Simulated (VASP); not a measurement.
## Gap, carriers and strain in Be2Sn

Wanted: where the band edges of Be2Sn lie, how heavy the carriers are and how strain moves the gap. The cell is generated by rule, not measured, and may not be a known phase.

Main program and level: VASP 6.6.1; PBEsol; plane waves and PAW (Sn_d, Be), in the first sound run; inputs show where later runs differ.

This is a report of a sequence of runs, with most program output left out.

The structure was built from a prototype and need not be the compound's stable phase.

### 1. The structure

It takes space group Fm-3m (No. 225, cubic). The conventional cell has a = 5.661 Å, b = 5.661 Å, c = 5.661 Å, α = 90.00°, β = 90.00°, γ = 90.00°. Sn has 8 Be at 2.45 Å nearest. Nearest to Be lie 4 Sn at 2.45 Å. Farther neighbours are not listed.

Coordinates:

```
Sn Be
1.0
     0.00000    2.83063    2.83063
     2.83063    0.00000    2.83063
     2.83063    2.83063    0.00000
Sn Be
1 2
Direct
  0.00000 0.00000 0.00000
  0.25000 0.25000 0.25000
  0.75000 0.75000 0.75000
```

### 2. Relaxation of the atoms

The cell is kept as given; the atoms are relaxed first, so that no residual force shifts the band edges.

Contents of INCAR:

```
SYSTEM = Be2Sn
PREC = Accurate
ENCUT = 400
EDIFF = 1E-06
NELM = 100
ISMEAR = 0
SIGMA = 0.02
LREAL = .FALSE.
ALGO = Normal
GGA = PS
NBANDS = 15
LORBIT = 11
LWAVE = .FALSE.
LCHARG = .FALSE.
KPAR = 4
IBRION = 2
NSW = 40
ISIF = 2
EDIFFG = -0.005
```

Contents of POSCAR:

```
Be2Sn
1.0
    0.0000000000      2.8306300000      2.8306300000
    2.8306300000      0.0000000000      2.8306300000
    2.8306300000      2.8306300000      0.0000000000
Sn Be
1 2
Direct
    0.0000000000      0.0000000000      0.0000000000
    0.2500000000      0.2500000000      0.2500000000
    0.7500000000      0.7500000000      0.7500000000
```

Contents of KPOINTS:

```
Automatic mesh
0
Gamma
8 8 8
0 0 0
```

The projector-augmented-wave data sets are Sn_d and Be (PBE family, release 64).

Run with:

```console
mpirun -np 4 vasp_std
```

It took 2.8 s on 4 MPI ranks of AMD EPYC 9R45, shared host; peak memory 0.51 GiB.

The PAW data sets were made with PBE, which is usual practice but a small mismatch for other functionals. The run keeps the 48 symmetry operations of its start, so it cannot find a distortion of lower symmetry.

The forces vanish from the start, and no atom moves.

Numbers from this step:

* SCF cycles: 11
* electrons: 18
* bands: 15
* irreducible k-points: 29
* symmetry operations: 48
* free energy (TOTEN): -10.68 eV
* energy at zero smearing: -10.68 eV
* Fermi energy: 7.639 eV
* pressure: 4.399 GPa
* metallic: yes

### 3. Bands on a dense mesh

A dense even mesh and a path are solved together, since either alone can miss a band edge.

Edit INCAR of step 2 so:

```diff
@@ -10,3 +10,3 @@
 GGA = PS
-NBANDS = 15
+NBANDS = 22
 LORBIT = 11
@@ -15,5 +15,2 @@
 KPAR = 4
-IBRION = 2
-NSW = 40
 ISIF = 2
-EDIFFG = -0.005
```

POSCAR is that of step 2.

Contents of KPOINTS:

```
Automatic mesh
0
Gamma
12 12 12
0 0 0
```

Contents of KPOINTS_OPT:

```
Line mode
24
Line-mode
Reciprocal
  0.00000000   0.00000000   0.00000000 GAMMA
  0.50000000   0.00000000   0.50000000 X

  0.50000000   0.00000000   0.50000000 X
  0.50000000   0.25000000   0.75000000 W

  0.50000000   0.25000000   0.75000000 W
  0.37500000   0.37500000   0.75000000 K

  0.37500000   0.37500000   0.75000000 K
  0.00000000   0.00000000   0.00000000 GAMMA

  0.00000000   0.00000000   0.00000000 GAMMA
  0.50000000   0.50000000   0.50000000 L

  0.50000000   0.50000000   0.50000000 L
  0.62500000   0.25000000   0.62500000 U

  0.62500000   0.25000000   0.62500000 U
  0.50000000   0.25000000   0.75000000 W

  0.50000000   0.25000000   0.75000000 W
  0.50000000   0.50000000   0.50000000 L

  0.50000000   0.50000000   0.50000000 L
  0.37500000   0.37500000   0.75000000 K

  0.62500000   0.25000000   0.62500000 U
  0.50000000   0.00000000   0.50000000 X
```

Run with:

```console
mpirun -np 4 vasp_std
```

It took 20 s on 4 MPI ranks; peak memory 0.74 GiB.

This step gave:

```yaml
bands: 22
irreducible_k_points: 72
fermi_energy: 7.631 eV
pressure: 4.530 GPa
```

Electronic bands along the path, in eV, zero at the Fermi level; # counts the bands kept:

| point | #1 | #2 | #3 | #4 | #5 | #6 | #7 | #8 |
| --- | --- | --- | --- | --- | --- | --- | --- | --- |
| Γ | -11.82 | 0.74 | 0.74 | 0.74 | 1.04 | 1.04 | 1.04 | 4.15 |
| 0.52 of the way | -10.72 | -2.91 | -2.67 | -2.67 | 0.04 | 1.79 | 4.93 | 4.93 |
| X | -8.63 | -6.46 | -3.82 | -3.82 | -0.34 | 0.50 | 7.05 | 7.05 |
| 0.48 of the way | -8.56 | -6.24 | -4.44 | -4.28 | 0.64 | 1.66 | 5.50 | 7.16 |
| W | -8.48 | -5.51 | -5.51 | -4.72 | 2.88 | 2.88 | 4.36 | 4.71 |
| 0.48 of the way | -8.56 | -5.84 | -5.44 | -4.04 | 1.39 | 3.61 | 4.08 | 6.22 |
| K | -8.63 | -5.96 | -5.54 | -3.25 | 0.33 | 3.40 | 5.02 | 6.25 |
| 0.48 of the way | -10.60 | -4.18 | -3.56 | -0.79 | 1.88 | 1.93 | 4.10 | 4.71 |
| Γ | -11.82 | 0.74 | 0.74 | 0.74 | 1.04 | 1.04 | 1.04 | 4.15 |
| 0.48 of the way | -11.13 | -3.83 | -0.76 | -0.76 | 2.03 | 2.03 | 2.26 | 4.50 |
| L | -9.56 | -7.15 | -1.39 | -1.39 | 1.44 | 1.44 | 2.17 | 4.15 |
| 0.48 of the way | -9.27 | -6.80 | -3.42 | -2.27 | 0.97 | 2.86 | 3.96 | 5.55 |
| U | -8.63 | -5.96 | -5.54 | -3.25 | 0.33 | 3.40 | 5.02 | 6.25 |
| 0.52 of the way | -8.56 | -5.84 | -5.44 | -4.04 | 1.39 | 3.61 | 4.08 | 6.22 |
| W | -8.48 | -5.51 | -5.51 | -4.72 | 2.88 | 2.88 | 4.36 | 4.71 |
| 0.48 of the way | -9.11 | -6.60 | -3.91 | -2.98 | 1.91 | 2.14 | 4.98 | 6.04 |
| L | -9.56 | -7.15 | -1.39 | -1.39 | 1.44 | 1.44 | 2.17 | 4.15 |
| 0.48 of the way | -9.27 | -6.80 | -3.42 | -2.27 | 0.97 | 2.86 | 3.96 | 5.55 |
| K | -8.63 | -5.96 | -5.54 | -3.25 | 0.33 | 3.40 | 5.02 | 6.25 |
| jump to U | -8.63 | -5.96 | -5.54 | -3.25 | 0.33 | 3.40 | 5.02 | 6.25 |
| 0.48 of the way | -8.60 | -6.33 | -4.58 | -3.66 | 0.00 | 1.40 | 6.27 | 6.80 |
| X | -8.63 | -6.46 | -3.82 | -3.82 | -0.34 | 0.50 | 7.05 | 7.05 |

Of the projections kept (Sn, Be), the largest for each band there; the rest of the weight can lie on other orbitals:

```
point       #1       #2       #3       #4       #5       #6       #7       #8
    Γ  Sn 0.68  Be 0.76  Be 0.76  Be 0.76  Sn 0.84  Sn 0.84  Sn 0.84  Be 1.00
    X  Sn 0.82  Be 0.53  Sn 0.54  Sn 0.54  Be 0.77  Sn 0.75  Be 0.85  Be 0.85
    W  Sn 0.84  Be 0.52  Be 0.52  Sn 0.52  Be 0.77  Be 0.77  Sn 0.51  Sn 0.99
    K  Sn 0.82  Be 0.52  Sn 0.50  Sn 0.55  Be 0.68  Sn 0.50  Be 0.82  Be 0.81
    Γ  Sn 0.68  Be 0.76  Be 0.76  Be 0.76  Sn 0.84  Sn 0.84  Sn 0.84  Be 1.00
    L  Sn 0.77  Be 0.52  Sn 0.62  Sn 0.62  Be 0.74  Be 0.74  Be 0.55  Be 0.99
```

At 4.5 GPa the cell is away from the equilibrium volume of this level: left free, it would expand.

### 4. Bands with spin-orbit coupling

This step: PBEsol, spin-orbit coupling; plane waves and PAW (Sn_d, Be); invented cell (VASP 6.6.1).

Spin-orbit coupling can split and shift the band edges, more so for heavy elements, so the bands are solved again with spinors.

Edit INCAR of step 3 so:

```diff
@@ -10,3 +10,8 @@
 GGA = PS
-NBANDS = 22
+LNONCOLLINEAR = .TRUE.
+MAGMOM = 0 0 0 0 0 0 0 0 0
+NBANDS = 30
+GGA_COMPAT = .FALSE.
+LASPH = .TRUE.
+LSORBIT = .TRUE.
 LORBIT = 11
```

POSCAR is that of step 3.

Contents of KPOINTS:

```
Automatic mesh
0
Gamma
8 8 8
0 0 0
```

Edit KPOINTS_OPT of step 3 so:

```diff
@@ -1,3 +1,3 @@
 Line mode
-24
+16
 Line-mode
```

Run with:

```console
mpirun -np 4 vasp_ncl
```

The job ended after 42 s (4 MPI ranks; peak memory 1 GiB).

LASPH is switched on together with spin-orbit coupling, so the change from the scalar run holds both.

This step gave:

```
SCF cycles              : 12
bands                   : 30
irreducible k-points    : 29
free energy (TOTEN)     : -10.74 eV
energy at zero smearing : -10.74 eV
Fermi energy            : 7.642 eV
pressure                : 4.405 GPa
```

The spin moment in the PAW sphere vanishes on all atoms.

On-site spin-orbit energy by atom:

```csv
atom,on-site spin-orbit energy (eV)
Sn1,-0.113
Be2,0.000
Be3,0.000
```

Electronic bands along the path, in eV, zero at the Fermi level; # counts the bands kept:

```
          point     #3     #4     #5     #6     #7     #8     #9    #10
              Γ   0.58   0.58   0.71   0.71   0.71   0.71   0.76   0.76
0.53 of the way  -3.12  -3.12  -2.77  -2.77  -2.64  -2.64   0.01   0.01
              X  -6.49  -6.49  -3.93  -3.93  -3.73  -3.73  -0.35  -0.35
0.47 of the way  -6.27  -6.27  -4.47  -4.47  -4.24  -4.24   0.58   0.58
              W  -5.62  -5.62  -5.44  -5.44  -4.72  -4.72   2.87   2.87
0.47 of the way  -5.87  -5.87  -5.44  -5.44  -4.07  -4.07   1.42   1.42
              K  -6.00  -6.00  -5.54  -5.54  -3.26  -3.26   0.31   0.31
0.47 of the way  -4.30  -4.30  -3.65  -3.65  -0.87  -0.87   1.82   1.82
              Γ   0.58   0.58   0.71   0.71   0.71   0.71   0.76   0.76
0.53 of the way  -4.36  -4.36  -1.03  -1.03  -0.78  -0.78   1.93   1.93
              L  -7.17  -7.17  -1.54  -1.54  -1.26  -1.26   1.41   1.41
0.47 of the way  -6.84  -6.84  -3.38  -3.38  -2.24  -2.24   0.98   0.98
              U  -6.00  -6.00  -5.54  -5.54  -3.26  -3.26   0.31   0.31
0.53 of the way  -5.87  -5.87  -5.44  -5.44  -4.07  -4.07   1.42   1.42
              W  -5.62  -5.62  -5.44  -5.44  -4.72  -4.72   2.87   2.87
0.53 of the way  -6.73  -6.73  -3.63  -3.63  -2.74  -2.74   1.79   1.79
              L  -7.17  -7.17  -1.54  -1.54  -1.26  -1.26   1.41   1.41
0.47 of the way  -6.84  -6.84  -3.38  -3.38  -2.24  -2.24   0.98   0.98
              K  -6.00  -6.00  -5.54  -5.54  -3.26  -3.26   0.31   0.31
      jump to U  -6.00  -6.00  -5.54  -5.54  -3.26  -3.26   0.31   0.31
0.47 of the way  -6.34  -6.34  -4.63  -4.63  -3.66  -3.66  -0.01  -0.01
              X  -6.49  -6.49  -3.93  -3.93  -3.73  -3.73  -0.35  -0.35
```

Of the projections kept (Sn, Be), the largest for each band there; the rest of the weight can lie on other orbitals:

```
point       #3       #4       #5       #6       #7       #8       #9      #10
    Γ  Sn 0.85  Sn 0.85  Be 0.76  Be 0.76  Be 0.76  Be 0.76  Be 0.76  Be 0.76
    X  Be 0.53  Be 0.53  Sn 0.55  Sn 0.55  Sn 0.53  Sn 0.53  Be 0.77  Be 0.77
    W  Be 0.51  Be 0.51  Be 0.52  Be 0.52  Sn 0.52  Sn 0.52  Be 0.77  Be 0.77
    K  Be 0.52  Be 0.52  Sn 0.50  Sn 0.50  Sn 0.55  Sn 0.55  Be 0.68  Be 0.68
    Γ  Sn 0.85  Sn 0.85  Be 0.76  Be 0.76  Be 0.76  Be 0.76  Be 0.76  Be 0.76
    L  Be 0.52  Be 0.52  Sn 0.63  Sn 0.63  Sn 0.61  Sn 0.61  Be 0.74  Be 0.74
```

### 5. Orbitals for bands with HSE06

This step: PBE; plane waves and PAW (Sn_d, Be); invented cell (VASP 6.6.1).

The hybrid starts from PBE orbitals, which saves many expensive cycles.

Contents of INCAR:

```
SYSTEM = Be2Sn
PREC = Accurate
ENCUT = 400
EDIFF = 1E-05
NELM = 100
ISMEAR = 0
SIGMA = 0.02
LREAL = .FALSE.
ALGO = Normal
GGA = PE
NBANDS = 15
LORBIT = 11
LWAVE = .TRUE.
LCHARG = .FALSE.
KPAR = 4
```

POSCAR is that of step 4.

Contents of KPOINTS:

```
Automatic mesh
0
Gamma
4 4 4
0 0 0
```

Run with:

```console
mpirun -np 4 vasp_std
```

Elapsed: 1.6 s, on 4 MPI ranks; peak memory 0.48 GiB; 4.3 s of CPU time.

The k-mesh is coarse for a metal.

Numbers from this step:

- SCF cycles: 11
- bands: 15
- irreducible k-points: 8
- free energy (TOTEN): -9.515 eV
- Fermi energy: 7.489 eV
- pressure: 6.389 GPa

The run ends at a pressure of 6.39 GPa.

### 6. Bands with HSE06

This step: HSE06; plane waves and PAW (Sn_d, Be); invented cell (VASP 6.6.1).

A quarter of screened exact exchange corrects much of the semilocal gap error; its cost forces a coarser mesh.

Contents of INCAR:

```
SYSTEM = Be2Sn
PREC = Accurate
ENCUT = 400
EDIFF = 1E-06
NELM = 100
ISMEAR = 0
SIGMA = 0.02
LREAL = .FALSE.
ALGO = Normal
LHFCALC = .TRUE.
AEXX = 0.25
GGA = PE
HFSCREEN = 0.2
LASPH = .TRUE.
NBANDS = 15
PRECFOCK = Fast
LORBIT = 11
LWAVE = .FALSE.
LCHARG = .FALSE.
KPAR = 4
ISIF = 2
```

POSCAR is that of step 5.

KPOINTS is that of step 5.

Edit KPOINTS_OPT of step 4 so:

```diff
@@ -1,3 +1,3 @@
 Line mode
-16
+8
 Line-mode
```

The run starts from files that an earlier step left in the folder.

Run with:

```console
mpirun -np 4 vasp_std
```

Elapsed: 2.6 min, on 4 MPI ranks; peak memory 0.91 GiB; 10 min of CPU time.

The k-mesh is coarse for exact exchange; levels may shift by about 0.1 eV on a finer one.

This step gave:

- SCF cycles: 8
- free energy (TOTEN): -10.35 eV
- Fermi energy: 7.550 eV
- pressure: 5.448 GPa

The electronic bands at the labelled points (eV, zero at the Fermi level; # counts the bands kept):

```csv
point,#1,#2,#3,#4,#5,#6,#7
Γ,1.04,1.04,1.04,1.26,1.26,1.26,4.97
0.57 of the way,-3.69,-3.18,-3.18,0.20,2.09,6.08,6.08
X,-7.28,-4.23,-4.23,-0.18,1.00,8.07,8.07
0.43 of the way,-7.07,-4.83,-4.64,0.75,2.00,6.62,8.17
W,-6.17,-6.17,-5.17,3.47,3.47,5.17,5.37
0.43 of the way,-6.53,-6.04,-4.56,2.01,4.35,4.65,6.86
K,-6.70,-6.15,-3.59,0.68,4.07,5.83,7.18
0.57 of the way,-3.69,-3.15,-0.16,1.95,2.70,4.32,5.30
Γ,1.04,1.04,1.04,1.26,1.26,1.26,4.97
0.57 of the way,-5.16,-1.01,-1.01,2.37,2.37,2.84,5.24
L,-8.00,-1.51,-1.51,1.88,1.88,2.78,4.95
0.43 of the way,-7.68,-3.44,-2.34,1.49,3.19,4.42,6.24
U,-6.70,-6.15,-3.59,0.68,4.07,5.83,7.18
0.57 of the way,-6.53,-6.04,-4.56,2.01,4.35,4.65,6.86
W,-6.17,-6.17,-5.17,3.47,3.47,5.17,5.37
0.43 of the way,-7.26,-4.63,-3.51,2.51,2.77,6.05,6.95
L,-8.00,-1.51,-1.51,1.88,1.88,2.78,4.95
0.57 of the way,-7.44,-4.36,-2.73,1.24,3.92,5.22,6.47
K,-6.70,-6.15,-3.59,0.68,4.07,5.83,7.18
jump to U,-6.70,-6.15,-3.59,0.68,4.07,5.83,7.18
0.43 of the way,-7.09,-5.20,-4.02,0.30,2.11,7.07,7.74
X,-7.28,-4.23,-4.23,-0.18,1.00,8.07,8.07
```

Of the projections kept (Sn, Be), the largest for each band there; the rest of the weight can lie on other orbitals:

```
point       #1       #2       #3       #4       #5       #6       #7
    Γ  Be 0.76  Be 0.76  Be 0.76  Sn 0.85  Sn 0.85  Sn 0.85  Be 1.00
    X  Be 0.52  Sn 0.55  Sn 0.55  Be 0.77  Sn 0.77  Be 0.85  Be 0.85
    W  Be 0.51  Be 0.51  Sn 0.53  Be 0.76  Be 0.76  Sn 0.53  Sn 0.99
    K  Be 0.52  Sn 0.51  Sn 0.56  Be 0.68  Sn 0.53  Be 0.82  Be 0.80
    Γ  Be 0.76  Be 0.76  Be 0.76  Sn 0.85  Sn 0.85  Sn 0.85  Be 1.00
    L  Be 0.51  Sn 0.63  Sn 0.63  Be 0.74  Be 0.74  Be 0.54  Be 0.99
```

### 7. What came out

```json
{"gap, PBEsol": "none", "gap with spin-orbit coupling": "none", "gap, HSE06 without spin-orbit coupling": "none"}
```

In words: At this level the bands overlap or touch. Masses were not obtained, since there is no gap at this level. The strain response was not obtained, since there is no gap at this level.

[Lines on the potential files, build, host, timing and source positions are cut from VASP's logs without a mark.]

[Logs are printed without paths, hosts, clocks, repeated set-up lines and the standing remarks that a program may print on its own settings, such as how far it seeks lower states.]

[Hosts, paths, dates, database ids (printed as entryN), source tags and the programs' standing remarks are cut or masked in the printed files.]

[In band tables of VASP the shares of atoms and orbitals are scaled to a sum of 1 inside the atoms' spheres.]
